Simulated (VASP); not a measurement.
Here is the system:

Space group Fm-3m (No. 225); a = b = c = 6.2127 Å, α = β = γ = 90.00°

```
atom  site  symmetry       x       y       z
----  ----  --------  ------  ------  ------
Pb      4a      m-3m  0.0000  0.0000  0.0000
Se      4b      m-3m  0.5000  0.5000  0.5000
```
(The calculation used a cell of 2 atoms; values per cell refer to that cell.)

All values below come from PBE GGA, VASP's PBE PAW potentials (set 64) (plane waves; VASP). Run with 480 eV cut-off, 8×8×8 Γ-centred mesh, Gaussian smearing of 0.050 eV, potentials Pb_d Se.

Each relaxation starts from this cell; other phases were not tried.

Q: The cell is relaxed at 15 GPa. What happens?

A: The volume per atom goes from 29.97 to 24.43 Å³ (-18.5 %), and the cell becomes a = 5.804 Å, b = 5.804 Å, c = 5.804 Å, α = 90.00°, β = 90.00°, γ = 90.00°, space group Fm-3m.

Q: The cell is relaxed at 30 GPa. What happens?

A: The volume per atom goes from 29.97 to 21.81 Å³ (-27.2 %), and the cell becomes a = 5.5882 Å, b = 5.5882 Å, c = 5.5882 Å, α = 90.00°, β = 90.00°, γ = 90.00°, space group Fm-3m.

Failed runs are left out, and for metals the shear rows, which the mesh's noise covers.

The compound is PbSe in the rock salt structure.
